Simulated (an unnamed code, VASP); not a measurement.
## Pt (Pt strained to the junction's net): VASP beside the unnamed code

Wanted: the spread between two codes on one cell, functional and k mesh. The structure shown is the end of the unnamed-code relaxation below.

Program: the unnamed code. Level of theory: plane waves, with VASP 6.6.1 beside it; PBE. Results are calculated unless marked as measured.

### Step 1. The structure

It takes space group R-3m (No. 166, trigonal). The conventional cell has a = 2.754 Å, b = 2.754 Å, c = 7.041 Å, α = 90.00°, β = 90.00°, γ = 120.00°. Pt has 12 Pt at 2.75 to 2.84 Å nearest.

### Step 2. The unnamed code: relaxation, PBE

The unnamed code runs on its default PAW (the set named soft_2) files.

This run makes the geometry at which the two programs are then compared.

Input file input.yaml:

```yaml
crystal:
  lattice:
    - [2.754, 0.0, 0.0]
    - [-1.377, 2.385033962, 0.0]
    - [0.0, 0.0, 6.9674845741]
  atoms:
    - { symbol: Pt, position: [0.0, 0.0, 0.0] }
    - { symbol: Pt, position: [0.3333333333, 0.6666666667, 0.3333333333] }
    - { symbol: Pt, position: [0.6666666667, 0.3333333333, 0.6666666667] }
kpoints:
  mp_grid: { grid: [18, 18, 5] }
scf:
  occupations: { method: fermi_dirac, width: 0.1 }
  max_iter: 150
hamiltonian:
  xc: pbe
relax:
  f_tol: 0.01
  max_steps: 40
  cell: { fix: [a, b, angles] }
```

Command:

```bash
> dft run input.yaml --threads 4 --pin off --max-ram 12288MiB --backend cpu --events-out ev --progress --plain --runs-dir out
```

Numbers of over 12 decimals in the logs are rounded to 6 here.

Log:

```text
Engine: dft, aarch64-unknown-linux-gnu
Pseudopotentials: kind: paw
Pseudopotential: Pt, paw, valence charge 18, recommended cutoff 420 eV (normal), Pt.paw
Functional definition: PBE
  parameter kappa = 0.804
  parameter beta = 0.066725
  exchange = pbe_x(kappa = kappa, mu = beta*pi^2/3)
  correlation = pbe_c(beta = beta)
Crystal: 3 atoms, lattice volume = 45.765 Å³
Basis set: ecut = 420 eV, 881 PW (Γ), exchange–correlation on 40×40×96 points (8 copies of the dense FFT grid, shifted against one another)
Bands: 33, of which v1, the nominal top of the filled ones, is band 27 counted from 1 (26 counted from 0)
Symmetry: 36 space group operations
Space group: R-3m (ITA 166), of the structure as read, at distance tolerance 3.6e-5 Å
k-points: 165 of 1620
Non-local potential: Pt, projectors of the file, l = 0: 3, l = 1: 2, l = 2: 2, l = 3: 1
PAW form: soft (Blöchl's): semilocal exchange-correlation on the pseudo side does not see the compensation charge
PAW one-centre angular grid: Pt, 590 points (default); XC on 64 Gauss nodes
Initial density: superposition of atomic densities (neutral atoms: chi_scale 0, normalization atom), corrected by the library's trained network
Initial wavefunctions: pseudopotential atomic-orbital guess
Functional: x = pbe(κ = 0.804, μ = 0.219515), c = pbe(β = 0.066725)
SCF iter   1: F=—  HF=-37569.086157 eV  |F-HF|=—  |Δ(HF+E_count)|=         —  Δρ=3.11e-3  dr2=8.00e-4  ethr=1.77e-3  ⟨swp⟩=5.2  Hψ=19077  notcnv=0
preconditioner: auto → Kerker (q_TF=auto, 2.805 Å⁻¹)  [metal: Δε(μ)=0.002 eV  Ē_g=9.418 eV  σ=0.100 eV  W_gap=0.00  n_scr=24 (ndim 8)  ℏωp=30.1 eV  f_vac=0.000  D(μ)=5.17/eV (n_scr^D=64)]
SCF iter   2: F=—  HF=-37569.089658 eV  |F-HF|=—  |Δ(HF+E_count)|=   3.50e-3  Δρ=1.70e-3  dr2=2.34e-4  ethr=1.48e-6  ⟨swp⟩=2.7  Hψ=11227  notcnv=0
SCF iter   3: F=—  HF=-37569.090203 eV  |F-HF|=—  |Δ(HF+E_count)|=   5.45e-4  Δρ=1.52e-4  dr2=2.44e-6  ethr=4.33e-7  ⟨swp⟩=2.0  Hψ=7737  notcnv=0
SCF iter   4: F=—  HF=-37569.090174 eV  |F-HF|=—  |Δ(HF+E_count)|=   2.91e-5  Δρ=3.90e-5  dr2=2.77e-7  ethr=4.51e-9  ⟨swp⟩=2.2  Hψ=8270  notcnv=0
iter 5 did not close the SCF: its close was put off for the readings that it lacked (scf_convergence_deferred on its scf_iter line)
SCF iter   5: F=-37569.090174 eV  HF=-37569.090174 eV  |F-HF|=1.32e-9  |Δ(HF+E_count)|=   2.38e-7  Δρ=6.57e-6  dr2=1.42e-8  ethr=5.12e-10  ⟨swp⟩=2.0  Hψ=7221  notcnv=0
SCF iter   6: F=-37569.090174 eV  HF=-37569.090174 eV  |F-HF|=1.46e-10  |Δ(HF+E_count)|=   2.75e-9  Δρ=2.33e-6  dr2=1.96e-9  ethr=2.64e-11  ⟨swp⟩=2.0  Hψ=16777  notcnv=0
SCF 1 converged in 6 iterations: F = -37569.090174 eV  dr2 = 1.96e-9
  greatest PAW one-centre occupation: 1.000 electrons in one spin orbital (limit 2), on the Pt atom at site 2 (counted from 0), in its partial waves of l = 0
relax step   1: F+E_penalty+E_count = -37569.09017417 eV  Δ(F+E_penalty+E_count) = +0.000e0 eV  max|allowed force component| = 1.164e-27 eV/Å  Δτ_max = 0.0000 Å  P = +7.368 GPa  Ω = 45.765 Å³  fix = [a, b, alpha, beta, gamma]  reactions: a +9.249, b +9.249 GPa  (6 SCF iters, dr2 threshold 1.00e-7 eV, accepted)
[...]
relax step   2: F+E_penalty+E_count = -37569.09177250 eV  Δ(F+E_penalty+E_count) = -1.598e-3 eV  max|allowed force component| = 3.521e-27 eV/Å  Δτ_max = 0.0000 Å  P = +2.624 GPa  Ω = 46.651 Å³  energy of the carried Pulay correction = -3.950e-4 eV  fix = [a, b, alpha, beta, gamma]  reactions: a +5.278, b +5.278 GPa  (6 SCF iters, dr2 threshold 3.00e-7 eV, accepted)
[...]
relax step   3: F+E_penalty+E_count = -37569.09532051 eV  Δ(F+E_penalty+E_count) = -3.548e-3 eV  max|allowed force component| = 7.206e-28 eV/Å  Δτ_max = 0.0000 Å  P = +4.553 GPa  Ω = 46.273 Å³  energy of the carried Pulay correction = -2.275e-4 eV  fix = [a, b, alpha, beta, gamma]  reactions: a +6.904, b +6.904 GPa  (6 SCF iters, dr2 threshold 3.00e-7 eV, accepted)
[...]
relax step   4: F+E_penalty+E_count = -37569.09534003 eV  Δ(F+E_penalty+E_count) = -1.952e-5 eV  max|allowed force component| = 1.832e-28 eV/Å  Δτ_max = 0.0000 Å  P = +4.670 GPa  Ω = 46.251 Å³  energy of the carried Pulay correction = -2.177e-4 eV  fix = [a, b, alpha, beta, gamma]  reactions: a +7.002, b +7.002 GPa  (6 SCF iters, dr2 threshold 5.45e-8 eV, accepted)
[...]
relax step   5: F+E_penalty+E_count = -37569.09554204 eV  Δ(F+E_penalty+E_count) = -2.020e-4 eV  max|allowed force component| = 2.337e-29 eV/Å  Δτ_max = 0.0000 Å  P = +4.666 GPa  Ω = 46.251 Å³  fix = [a, b, alpha, beta, gamma]  reactions: a +6.999, b +6.999 GPa  stress off target by 1.47e-3 GPa on what of the cell is left free  SCF on the basis re-selected at this cell (its energy is not comparable with the rows above)  (8 SCF iters)
basis re-selected at this cell: Δ(F+E_penalty+E_count) = -2.020e-4 eV, ΔP = -0.004 GPa vs the last step (what re-selecting the basis moved, of the pressure what is left beyond the Pulay correction that the steps carried, after the strain that the cell walked since its last selection, with what the two solves' SCF thresholds leave and, on support functions, any second-order correction that the steps lacked; it is no m [...]
SCF converged after 8 iterations
Free energy (F): -37569.095542 eV
Harris-Foulkes:  -37569.095542 eV  (|F-HF|=0.00e0)
Internal energy: -37568.931489 eV  (E = F + TS)
E sigma→0 (E₀):  -37569.013516 eV
Entropy (-TS):   -0.164053 eV (-54.684 meV/atom)
Fermi energy:    22.731320 eV
--- Per-component energies (eV) ---
  E_band       = -415.971653
  E_kinetic    = 1912.930426
  E_local      = -4475.111313  (includes V_loc(G=0)·N_el)
  E_nonlocal   = 599.448050
  E_hartree    = 1660.355158
  E_xc         = -785.530530
  E_vxc        = -908.793130  (∫ρ·V_xc dr)
  E_paw        = -28361.869926  (= ΣΔE_a)
  E_vpaw       = -865.156597  (= ΣTr[D̂ρ^β])
  E_aug_tail   = 0.000597  (compensation charges beyond the density's cutoff)
  E_ewald      = -8119.153950
  E_smearing   = -0.164053  (= −TS)
  E_closure    = 0.000000  (closes the sum)
  Σ components = -37569.095542   (vs F -37569.095542, Δ=0.00e0)
--- Forces (eV/Å), atoms counted from 1 ---
  atom   1  Pt     0.00000000    -0.00000000     0.00000000
  atom   2  Pt    -0.00000000    -0.00000000    -0.00000000
  atom   3  Pt     0.00000000     0.00000000    -0.00000000
  max |Σ_I F_I| component: 3.61e-29 eV/Å
--- Stress (GPa, compression-positive) ---
        6.999027       0.000000       0.000000
        0.000000       6.999027       0.000000
        0.000000       0.000000      -0.001471
  P = ⅓ Tr σ = 4.6655 GPa (46.655 kbar)
--- Relaxed structure (4 steps of the walk, 4 accepted, 1 SCFs on fresh bases) ---
  F+E_penalty+E_count = -37569.09554204 eV   max|allowed force component| = 2.337e-29 eV/Å   (the final SCF, on the basis selected at the relaxed cell)
  cell:  # Å, volume = 46.2512 Å³
    - [2.754000, 0, 0]
    - [-1.377000, 2.385034, 0]
    - [0, 0, 7.041496]
  atoms:
    - { symbol: Pt, position: [0, 0, 0] }
    - { symbol: Pt, position: [0.333333, 0.666667, 0.333333] }
    - { symbol: Pt, position: [0.666667, 0.333333, 0.666667] }
```

Run time: 12 s. Hardware: 4 threads of Arm Neoverse V1, shared host; peak memory 0.47 GiB.

### Step 3. VASP: single point, PBE

The same cell, functional, mesh and smearing now go to VASP, with its own data sets.

Lines of VASP's logs that name or quote its potential files are left out.

Input file INCAR:

```
SYSTEM = Pt
PREC = Accurate
ENCUT = 500
EDIFF = 1E-06
NELM = 120
ISMEAR = -1
SIGMA = 0.1
LREAL = .FALSE.
ALGO = Normal
GGA = PE
NBANDS = 21
LASPH = .TRUE.
LORBIT = 11
LWAVE = .FALSE.
LCHARG = .FALSE.
ISIF = 2
GGA_COMPAT = .FALSE.
```

Input file POSCAR:

```
Pt
1.0
    2.7540000000      0.0000000000      0.0000000000
   -1.3770000000      2.3850339620      0.0000000000
    0.0000000000      0.0000000000      7.0414958609
Pt
3
Direct
    0.0000000000      0.0000000000      0.0000000000
    0.3333333333      0.6666666667      0.3333333333
    0.6666666667      0.3333333333      0.6666666667
```

Input file KPOINTS:

```
Automatic mesh
0
Gamma
18 18 5
0 0 0
```

The projector-augmented-wave data sets are Pt (PBE family, release 64).

Command:

```bash
> mpirun -np 1 vasp_std
```

Log:

```text
[banner, memory and clock lines left out]
running    1 mpi-ranks, on    1 nodes
 distrk:  each k-point on    1 cores,    1 groups
 distr:  one band on    1 cores,    1 groups

 POSCAR found type information on POSCAR Pt
 POSCAR found :  1 types and       3 ions
 LDA part: xc-table for (Slater+PW92), standard interpolation
 POSCAR, INCAR and KPOINTS ok, starting setup
 FFT: planning ... GRIDC
 FFT: planning ... GRID_SOFT
 FFT: planning ... GRID
 WAVECAR not read
 entering main loop
       N       E                     dE             d eps       ncg     rms          rms(c)
DAV:   1     0.169670213256E+03    0.16967E+03   -0.14984E+04  7098   0.132E+03
DAV:   2    -0.152489067890E+02   -0.18492E+03   -0.17334E+03  7536   0.291E+02
DAV:   3    -0.194540525462E+02   -0.42051E+01   -0.41295E+01  7969   0.437E+01
DAV:   4    -0.194843887457E+02   -0.30336E-01   -0.30304E-01  7885   0.386E+00
DAV:   5    -0.194847096565E+02   -0.32091E-03   -0.32090E-03  8020   0.427E-01    0.211E+01
DAV:   6    -0.184662628628E+02    0.10184E+01   -0.19953E+00  7685   0.111E+01    0.112E+01
DAV:   7    -0.183612363305E+02    0.10503E+00   -0.45770E-01  7880   0.514E+00    0.327E+00
DAV:   8    -0.183486039322E+02    0.12632E-01   -0.53070E-02  7510   0.175E+00    0.104E+00
DAV:   9    -0.183479675710E+02    0.63636E-03   -0.57513E-04  7945   0.189E-01    0.297E-02
DAV:  10    -0.183479880381E+02   -0.20467E-04   -0.95519E-06  7830   0.221E-02    0.117E-02
DAV:  11    -0.183479900215E+02   -0.19834E-05   -0.90960E-07  4970   0.692E-03    0.717E-03
DAV:  12    -0.183479896865E+02    0.33498E-06   -0.13973E-07  4305   0.319E-03
   1 F= -.18347990E+02 E0= -.18265638E+02  d E =-.164704E+00
```

OUTCAR, selected parts (step 3):

```text
ion  position               nearest neighbor table
   1  0.000  0.000  0.000-   2 2.84   3 2.84   2 2.84   3 2.84   3 2.84   2 2.84
   2  0.333  0.667  0.333-   1 2.84   1 2.84   1 2.84   3 2.84   3 2.84   3 2.84
   3  0.667  0.333  0.667-   1 2.84   1 2.84   1 2.84   2 2.84   2 2.84   2 2.84

  LATTYP: Found a hexagonal cell.
 ALAT       =     2.7540000000
 C/A-ratio  =     2.5568249313

 Subroutine GETGRP returns: Found 12 space group operations
 (whereof 12 operations were pure point group operations)

The static configuration has the point symmetry D_3d.

 Found    165 irreducible k-points:

   k-points           NKPTS =    165   k-points in BZ     NKDIM =    165   number of bands    NBANDS=     21

   dimension x,y,z NGX =    20 NGY =   20 NGZ =   54
   dimension x,y,z NGXF=    40 NGYF=   40 NGZF=  108

   ENCUT  =  500.0 eV  36.75 Ry    6.06 a.u.   5.02  5.02 12.84*2*pi/ulx,y,z

   NELECT =      30.0000    total number of electrons

 k-points in reciprocal lattice and weights: Automatic mesh
   0.00000000  0.00000000  0.00000000       0.001
   0.05555556  0.00000000  0.00000000       0.004
   0.11111111  0.00000000  0.00000000       0.004
   0.16666667  0.00000000  0.00000000       0.004
   0.22222222 -0.00000000  0.00000000       0.004
   0.27777778 -0.00000000  0.00000000       0.004
   0.33333333  0.00000000  0.00000000       0.004
   0.38888889  0.00000000  0.00000000       0.004
   0.44444444 -0.00000000  0.00000000       0.004
[...]
-0.27777778 -0.38888889  0.40000000       0.007
   0.33333333  0.33333333  0.40000000       0.002

 average (electrostatic) potential at core
       1 -63.2387       2 -63.2387       3 -63.2387

 E-fermi :  10.8509

 k-point     1 :       0.0000    0.0000    0.0000
  band No.  band energies     occupation
    ...
     14       9.3056      2.00000
     15      10.1329      1.99848
     16      10.1329      1.99848
     17      10.1329      1.99848
     18      10.1329      1.99848
     19      20.2200      0.00000
     20      20.2200      0.00000
     21      25.4990      0.00000

 k-point     2 :       0.0556    0.0000    0.0000
  band No.  band energies     occupation
    ...
     14       9.2991      2.00000
     15       9.8845      1.99987
     16      10.0898      1.99901
     17      10.3512      1.98657
     18      10.5204      1.92921
     19      20.2674      0.00000
     20      20.2755      0.00000
     21      25.6822      0.00000

 k-point     3 :       0.1111    0.0000    0.0000
  band No.  band energies     occupation
    ...
     13       9.0768      2.00000
     14       9.2931      2.00000
     15       9.6215      1.99999
     16      10.3611      1.98519
     17      10.5305      1.92195
     18      11.0744      0.19329
     19      20.3865      0.00000
     20      20.4499      0.00000
     21      26.1962      0.00000

  Total        1.8800390      1.8800390     -0.1479282      0.0000000      0.0000000      0.0000000
  in kB       65.1259403     65.1259403     -5.1243437      0.0000000      0.0000000      0.0000000
  external PRESSURE =      41.7091790 kB  Pullay stress =       0.0000000 kB

  energy-cutoff  :      500.00
  volume of cell :       46.25
      direct lattice vectors                 reciprocal lattice vectors
     2.754000000  0.000000000  0.000000000     0.363108206  0.209640621  0.000000000
    -1.377000000  2.385033962  0.000000000     0.000000000  0.419281241  0.000000000
     0.000000000  0.000000000  7.041495861     0.000000000  0.000000000  0.142015279

 POSITION                                       TOTAL-FORCE (eV/Angst)
 -----------------------------------------------------------------------------------
      0.00000      0.00000      0.00000        -0.000000      0.000000     -0.000000
     -0.00000      1.59002      2.34717         0.000000      0.000000     -0.000000
      1.37700      0.79501      4.69433        -0.000000     -0.000000      0.000000
 -----------------------------------------------------------------------------------
    total drift:                               -0.000000      0.000000      0.000000

  FREE ENERGIE OF THE ION-ELECTRON SYSTEM (eV)
  ---------------------------------------------------
  free  energy   TOTEN  =       -18.3479896865 eV

  energy  without entropy=      -18.1832859394  energy(sigma->0) =      -18.26563781

 total charge
# of ion       s       p       d       tot
------------------------------------------
    1        0.629   0.587   8.030   9.246
    2        0.629   0.587   8.030   9.246
    3        0.629   0.587   8.030   9.246
--------------------------------------------------
tot          1.887   1.762  24.090  27.739

[... 3 further parts left out ...]
```

The run ends at a pressure of 4.17 GPa.

### Step 4. Side by side

Known differences besides the potentials themselves: the data sets hold 54 valence electrons in the unnamed code (on its default PAW (the set named soft_2) files) and 30 in VASP; the cutoff is 420 eV in the unnamed code and 500 eV in VASP; the unnamed code's pressure holds a Pulay correction, VASP's none. Total energies have different zeros and are not compared.

Both answers:

| quantity | unnamed code | VASP | difference |
| --- | --- | --- | --- |
| pressure (GPa) | 4.67 | 4.17 | +0.49 |

### Step 5. Outcome

| Item | Value |
| --- | --- |
| difference in pressure (single point, PBE) | 0.49 GPa |

In words: The difference in pressure is 0.49 GPa (single point, PBE), within the 1 GPa picked in this series as the mark of a large difference. The data sets hold unlike numbers of valence electrons (54 in the unnamed code and 30 in VASP), so part of the differences may come from the potentials. Such differences can come from data sets, numerical settings and the points named under the comparisons, not from the functional's error against experiment.

[Lines on the potential files, build, host, timing and source positions are cut from VASP's logs without a mark.]

[Logs are printed without paths, hosts, clocks, repeated set-up lines and the standing remarks that a program may print on its own settings, such as how far it seeks lower states.]

[Hosts, paths, dates, database ids (printed as entryN), source tags and the programs' standing remarks are cut or masked in the printed files.]

[VASP runs that did not converge can be left out without a line of their own.]
